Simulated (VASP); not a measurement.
# LaTiO3 in VASP: single point with r2SCAN

Aim: the single point of LaTiO3 with r2SCAN.

All numbers are computed with VASP 6.6.1; they aren't measurements. Logs are shortened: lines on timing, memory, paths and dates and some standing lists are left out, and cuts for length are marked.

### 1 The structure

The cell holds a slab with vacuum, 5 atoms: a = 3.836 Å, b = 3.935 Å, c = 19.015 Å, α = 90.00°, β = 90.00°, γ = 89.84°.

The cell was built by a generator and needn't be a form met in nature.

### 2 Single point, r2SCAN, collinear spin, twin_end start

POSCAR reads:

```
LaTiO3
1.0
    3.8357510000      0.0000000000      0.0000000000
    0.0106800000      3.9345910000      0.0000000000
    0.0000000000      0.0000000000     19.0149147600
O Ti La
3 1 1
Direct
    0.5354620000      0.0287960000      0.5529824800
    0.5051380000      0.4904600000      0.4488053100
    0.0201570000      0.4698700000      0.5514513100
    0.5064190000      0.4621230000      0.5514939300
    0.0114850000      0.9820840000      0.4470175200
```

INCAR.step1 reads:

```
SYSTEM = LaTiO3
PREC = Accurate ; ENCUT = 520
ISMEAR = 0 ; SIGMA = 0.0329
LREAL = .FALSE. ; LASPH = .TRUE.
NELM = 150 ; ISPIN = 2
MAGMOM = -0.02 0.01 -0.01 0.14 0.02 ; LMAXMIX = 6
LDIPOL = .TRUE. ; IDIPOL = 3
DIPOL = 0.5 0.5 0.510 ; NBANDS = 32
GGA = PE ; ALGO = Normal
EDIFF = 1E-4 ; LWAVE = .TRUE.
LCHARG = .FALSE.
```

INCAR.step2 reads:

```
SYSTEM = LaTiO3
PREC = Accurate ; ENCUT = 520
EDIFF = 1E-6 ; ISMEAR = 0
SIGMA = 0.0329 ; LREAL = .FALSE.
LASPH = .TRUE. ; NELM = 150
ALGO = Normal ; ISIF = 2
LWAVE = .FALSE. ; LCHARG = .FALSE.
ISPIN = 2 ; MAGMOM = -0.02 0.01 -0.01 0.14 0.02
LORBIT = 11 ; LMAXMIX = 6
LDIPOL = .TRUE. ; IDIPOL = 3
DIPOL = 0.5 0.5 0.510 ; METAGGA = R2SCAN
LMIXTAU = .TRUE. ; NBANDS = 32
ISTART = 1
```

KPOINTS reads:

```
Automatic mesh
0
Gamma
  5 5 1
  0.5 0 0
```

Potentials or basis: VASP PAW PBE potentials, release 64 (O, Ti_sv, La).

Command:

```bash
$ cat potpaw_PBE.64/O/POTCAR potpaw_PBE.64/Ti_sv/POTCAR potpaw_PBE.64/La/POTCAR > POTCAR
$ cp INCAR.step1 INCAR
$ mpirun -np 1 vasp_std > vasp.out
$ cp INCAR.step2 INCAR
$ mpirun -np 1 vasp_std > vasp.out
```

OUTCAR:

```text
SYSTEM = LaTiO3
   PREC = Accurate
   ENCUT = 520
   EDIFF = 1E-6
   ISMEAR = 0
   LREAL = .FALSE.
   LASPH = .TRUE.
   NELM = 150
   ISIF = 2
   ISPIN = 2
   LORBIT = 11
   METAGGA = R2SCAN
   ISTART = 1

 ion  position               nearest neighbor table
   1  0.535  0.029  0.553-   4 1.71   4 2.23   5 2.73
   2  0.505  0.490  0.449-   4 1.96   5 2.70   5 2.75   5 2.76   5 2.78
   3  0.020  0.470  0.551-   4 1.87   4 1.97   5 2.76
   4  0.506  0.462  0.551-   1 1.71   3 1.87   2 1.96   3 1.97   1 2.23
   5  0.011  0.982  0.447-   2 2.70   1 2.73   2 2.75   2 2.76   3 2.76   2 2.78

  LATTYP: Found a simple monoclinic cell.
 ALAT       =     3.8357510000
 B/A-ratio  =     4.9572860074
 C/A-ratio  =     1.0257718749
 COS(beta)  =    -0.0027143763

  Lattice vectors:

 A1 = (   3.8357510000,   0.0000000000,   0.0000000000)
 A2 = (   0.0000000000,   0.0000000000,  19.0149147600)
 A3 = (  -0.0106800000,  -3.9345910000,   0.0000000000)

Analysis of symmetry for initial positions (statically):
=====================================================================
 Subroutine PRICEL returns:
 Original cell was already a primitive cell.

 Routine SETGRP: Setting up the symmetry group for a
 simple monoclinic supercell.

 Subroutine GETGRP returns: Found  1 space group operations
 (whereof  1 operations were pure point group operations)
 out of a pool of  4 trial point group operations.

The static configuration has the point symmetry C_1 .

Analysis of symmetry for dynamics (positions and initial velocities):
=====================================================================
 Subroutine PRICEL returns:
 Original cell was already a primitive cell.

 Routine SETGRP: Setting up the symmetry group for a
 simple monoclinic supercell.

 Subroutine GETGRP returns: Found  1 space group operations
 (whereof  1 operations were pure point group operations)
 out of a pool of  4 trial point group operations.

The dynamic configuration has the point symmetry C_1 .

Analysis of structural, dynamic, and magnetic symmetry:
=====================================================================
 Subroutine PRICEL returns:
 Original cell was already a primitive cell.

 Routine SETGRP: Setting up the symmetry group for a
 simple monoclinic supercell.

 Subroutine GETGRP returns: Found  1 space group operations
 (whereof  1 operations were pure point group operations)
 out of a pool of  4 trial point group operations.

The overall configuration has the point symmetry C_1 .

 Subroutine INISYM returns: Found  1 space group operations
 (whereof  1 operations are pure point group operations),
 and found     1 'primitive' translations

----------------------------------------------------------------------------------------

                                     Primitive cell

  volume of cell :     286.9752

  direct lattice vectors                    reciprocal lattice vectors
     3.835751000  0.000000000  0.000000000     0.260705140 -0.000707654  0.000000000
     0.010680000  3.934591000  0.000000000     0.000000000  0.254156023  0.000000000
     0.000000000  0.000000000 19.014914760     0.000000000  0.000000000  0.052590296

  length of vectors
     3.835751000  3.934605495 19.014914760     0.260706100  0.254156023  0.052590296

  position of ions in fractional coordinates (direct lattice)
     0.535462000  0.028796000  0.552982480
     0.505138000  0.490460000  0.448805310
     0.020157000  0.469870000  0.551451310
     0.506419000  0.462123000  0.551493930
     0.011485000  0.982084000  0.447017520

  ion indices of the primitive-cell ions
   primitive index   ion index
                 1           1
                 2           2
                 3           3
                 4           4
                 5           5

----------------------------------------------------------------------------------------

 KPOINTS: Automatic mesh

Automatic generation of k-mesh.
 Grid dimensions read from file:
 generate k-points for:    5    5    1

 Generating k-lattice:

  Cartesian coordinates                     Fractional coordinates (reciprocal lattice)
     0.052141028 -0.000141531  0.000000000     0.200000000  0.000000000  0.000000000
     0.000000000  0.050831205  0.000000000     0.000000000  0.200000000  0.000000000
     0.000000000  0.000000000  0.052590296     0.000000000  0.000000000  1.000000000

  Length of vectors
     0.052141220  0.050831205  0.052590296

  Shift w.r.t. Gamma in fractional coordinates (k-lattice)
     0.500000000  0.000000000  0.000000000

 Subroutine IBZKPT returns following result:
 ===========================================

 Found     13 irreducible k-points:

 Following reciprocal coordinates:
            Coordinates               Weight
  0.100000  0.000000  0.000000      2.000000
  0.300000  0.000000  0.000000      2.000000
  0.500000 -0.000000  0.000000      1.000000
  0.100000  0.200000  0.000000      2.000000
  0.300000  0.200000  0.000000      2.000000
  0.500000  0.200000  0.000000      2.000000
 -0.300000  0.200000  0.000000      2.000000
 -0.100000  0.200000  0.000000      2.000000
  0.100000  0.400000  0.000000      2.000000
  0.300000  0.400000  0.000000      2.000000
  0.500000  0.400000  0.000000      2.000000
 -0.300000  0.400000  0.000000      2.000000
 -0.100000  0.400000  0.000000      2.000000
   k-points           NKPTS =     13   k-points in BZ     NKDIM =     13   number of bands    NBANDS=     32
   number of dos      NEDOS =    301   number of ions     NIONS =      5
   total plane-waves  NPLWV = 129600
   dimension x,y,z NGX =    30 NGY =   30 NGZ =  144
   dimension x,y,z NGXF=    60 NGYF=   60 NGZF=  288
   ions per type =               3   1   1
   NGX,Y,Z   is equivalent  to a cutoff of  13.00, 12.68, 12.59 a.u.
   NGXF,Y,Z  is equivalent  to a cutoff of  26.00, 25.35, 25.18 a.u.
 SYSTEM =  LaTiO3
   PREC   = accura    normal or accurate (medium, high low for compatibility)
   ISTART =      1    job   : 0-new  1-cont  2-samecut
   ICHARG =      0    charge: 1-file 2-atom 10-const
   ISPIN  =      2    spin polarized calculation?
   LNONCOLLINEAR =      F non collinear calculations
   LSORBIT =      F    spin-orbit coupling
   LASPH  =      T    aspherical Exc in radial PAW
   ENCUT  =  520.0 eV  38.22 Ry    6.18 a.u.   7.13  7.32 35.36*2*pi/ulx,y,z
   NELM   =    150;   NELMIN=  2; NELMDL=  0     # of ELM steps
   EDIFF  = 0.1E-05   stopping-criterion for ELM
   LREAL  =      F    real-space projection
   EDIFFG = 0.1E-04   stopping-criterion for IOM
   NSW    =      0    number of steps for IOM
   IBRION =     -1    ionic relax: 0-MD 1-quasi-New 2-CG
   NFREE  =      0    steps in history (QN), initial steepest desc. (CG)
   ISIF   =      2    stress and relaxation
   ISYM   =      2    0-nonsym 1-usesym 2-fastsym
   POTIM  = 0.5000    time-step for ionic-motion
   TEBEG  =    0.0;   TEEND  =   0.0 temperature during run
   PSTRESS=    0.0 pullay stress
   NELECT =      41.0000    total number of electrons
   NUPDOWN=      -1.0000    fix difference up-down
   EMIN   =  10.00;   EMAX   =-10.00  energy-range for DOS
   EFERMI =   0.00;   METHOD = LEGACY
   ISMEAR =     0;   SIGMA  =   0.03  broadening in eV -4-tet -1-fermi 0-gaus
   EFERMI_NEDOS =   21; number of points for ismear=-14 and -15
   IALGO  =     38    algorithm
   IMIX   =      4    mixing-type and parameters
     AMIX     =   0.40;   BMIX     =  1.00
     AMIX_MAG =   1.60;   BMIX_MAG =  1.00
  volume/ion in A,a.u.               =      57.40       387.32
  Fermi-wavevector in a.u.,A,eV,Ry     =   0.855831  1.617286  9.965541  0.732447
  Thomas-Fermi vector in A             =   1.972640
   LORBIT       =     11    0 simple, 1 ext, 2 COOP (PROOUT), +10 PAW based schemes
   METAGGA = R2SCAN    functional components
   LHFCALC =     F    Hartree Fock is set to
   AEXX    =    0.0000 exact exchange contribution
   IVDW    =     0    specifies the selected vdW correction
   LEPSILON=     F    determine dielectric tensor
   LRPA    =     F    only Hartree local field effects (RPA)
 spin polarized calculation
 Gauss-broadening in eV      SIGMA  =   0.03
  energy-cutoff  :      520.00
  volume of cell :      286.98
 maximum number of plane-waves:      7758
 NGX is ok and might be reduce to    30
   NGX = 15   NGY = 15   NGZ = 71

 dipolmoment           0.000000      0.000000      0.116650 electrons x Angstroem

 number of electron      40.9999998 magnetization       0.3599466

 dipolmoment           0.000000      0.000000     -0.045148 electrons x Angstroem

 Free energy of the ion-electron system (eV)
  ---------------------------------------------------
  ext. energy  EPLUGINS =         0.00000000
  ---------------------------------------------------
  free energy    TOTEN  =       -74.84947310 eV

  energy without entropy =      -74.84921606  energy(sigma->0) =      -74.84934458

 E-fermi :   0.2531     XC(G=0):  -3.6311

 val. band max:        0.2173422848   @ k =   0.5000  -0.0000   0.0000
 cond. band min:       0.2995435704   @ k =   0.3000   0.0000   0.0000
 fundamental gap:      0.0822012855
 Fermi energy:         0.2530818794

 spin component 1

 k-point     1 :       0.1000    0.0000    0.0000
  band No.  band energies     occupation
      1     -60.9810      1.00000
      2     -36.4000      1.00000
      3     -36.3015      1.00000
      4     -36.1718      1.00000
      5     -35.3174      1.00000
      6     -21.1767      1.00000
[... 24 lines left out ...]
     31       1.5012      0.00000
     32       1.5647      0.00000
[... 388 lines left out ...]
      1     -60.9796      1.00000
      2     -36.4693      1.00000
      3     -36.2953      1.00000
      4     -36.1688      1.00000
      5     -35.2783      1.00000
      6     -21.2046      1.00000
[... 24 lines left out ...]
     31       1.7935      0.00000
     32       1.9774      0.00000
 Fermi energy:         0.2530818794

 spin component 2

 k-point     1 :       0.1000    0.0000    0.0000
  band No.  band energies     occupation
      1     -60.7343      1.00000
      2     -36.1380      1.00000
      3     -36.0325      1.00000
      4     -35.9754      1.00000
      5     -35.2955      1.00000
      6     -21.1853      1.00000
[... 24 lines left out ...]
     31       1.5436      0.00000
     32       1.5976      0.00000
[... 389 lines left out ...]
      2     -36.2041      1.00000
      3     -36.0373      1.00000
      4     -35.9656      1.00000
      5     -35.2582      1.00000
      6     -21.2027      1.00000
[... 24 lines left out ...]
     31       1.9437      0.00000
     32       2.0917      0.00000

------------------------ aborting loop because EDIFF is reached ----------------------------------------

 vacuum level on the upper side and lower side of the slab       (xc-potential included)        -0.290         0.195

  FORCE on cell =-STRESS in cart. coord.  units (eV):
  Direction    XX          YY          ZZ          XY          YZ          ZX
  --------------------------------------------------------------------------------------
  -------------------------------------------------------------------------------------
  Total       -3.3609045     -1.6307438     -3.0744459     -0.1814497     -0.3247879      0.0253950
  in kB      -18.7638683     -9.1044125    -17.1645749     -1.0130306     -1.8132850      0.1417797
  external PRESSURE =     -15.0109519 kB  Pullay stress =       0.0000000 kB

 VOLUME and BASIS-vectors are now :
 -----------------------------------------------------------------------------
  energy-cutoff  :      520.00
  volume of cell :      286.98
      direct lattice vectors                 reciprocal lattice vectors
     3.835751000  0.000000000  0.000000000     0.260705140 -0.000707654  0.000000000
     0.010680000  3.934591000  0.000000000     0.000000000  0.254156023  0.000000000
     0.000000000  0.000000000 19.014914760     0.000000000  0.000000000  0.052590296

 POSITION                                       TOTAL-FORCE (eV/Angst)
 -----------------------------------------------------------------------------------
      2.05421      0.11330     10.51491        -0.066266     -3.910048     -0.506900
      1.94282      1.92976      8.53399         0.034068      0.069438     -0.517765
      0.08234      1.84875     10.48580        -0.194891      1.145156     -0.265103
      1.94743      1.81826     10.48661         0.280302      2.656368     -0.721324
      0.05454      3.86410      8.50000        -0.053212      0.039087      2.011092
 -----------------------------------------------------------------------------------
    total drift:                                0.018319      0.000922     -0.002389

  FREE ENERGIE OF THE ION-ELECTRON SYSTEM (eV)
  ---------------------------------------------------
  free  energy   TOTEN  =       -74.8494730962 eV

  energy  without entropy=      -74.8492160619  energy(sigma->0) =      -74.84934458

 vacuum level on the upper side and lower side of the slab         2.645         3.117

 total charge

# of ion       s       p       d       f       tot
--------------------------------------------------
    1        1.583   3.498   0.000   0.000   5.080
    2        1.565   3.423   0.000   0.000   4.987
    3        1.575   3.500   0.000   0.000   5.074
    4        2.234   6.283   1.928   0.000  10.444
    5        1.972   5.677   0.527   0.182   8.358
--------------------------------------------------
tot          8.928  22.380   2.455   0.182  33.944

 magnetization (x)

# of ion       s       p       d       f       tot
--------------------------------------------------
    1       -0.000  -0.017   0.000   0.000  -0.017
    2        0.001   0.003   0.000   0.000   0.004
    3       -0.000  -0.010   0.000   0.000  -0.010
    4        0.003   0.002   0.182   0.000   0.188
    5        0.003   0.001   0.012   0.006   0.022
--------------------------------------------------
tot          0.006  -0.020   0.194   0.006   0.186
```

Run time: 22 min. Hardware: 1 thread of Intel Xeon 6975P-C (Granite Rapids), shared host; peak memory 0.63 GiB.

Results:

```
Free energy                                           : -74.8495 eV
Largest force                                         : 3.943 eV/Å
Band gap on the k mesh                                : none (metal or under the smearing width)
Net moment                                            : 0.36 μB per cell
Site moments                                          : O -0.02, +0.00, -0.01; Ti +0.19; La +0.02 μB
Valence electrons inside the program's atomic spheres : O 5.08, 4.99, 5.07; Ti 10.44; La 8.36
```

Forces on the atoms (eV/Å):
```
O   -0.066 -3.910 -0.507
O    0.034  0.069 -0.518
O   -0.195  1.145 -0.265
Ti   0.280  2.656 -0.721
La  -0.053  0.039  2.011
```

Caveat: the PAW data sets were made with another functional, which shifts forces and pressure a little; semilocal functionals often make such compounds metallic where correlation or magnetic order opens a gap, which also shifts bond lengths.
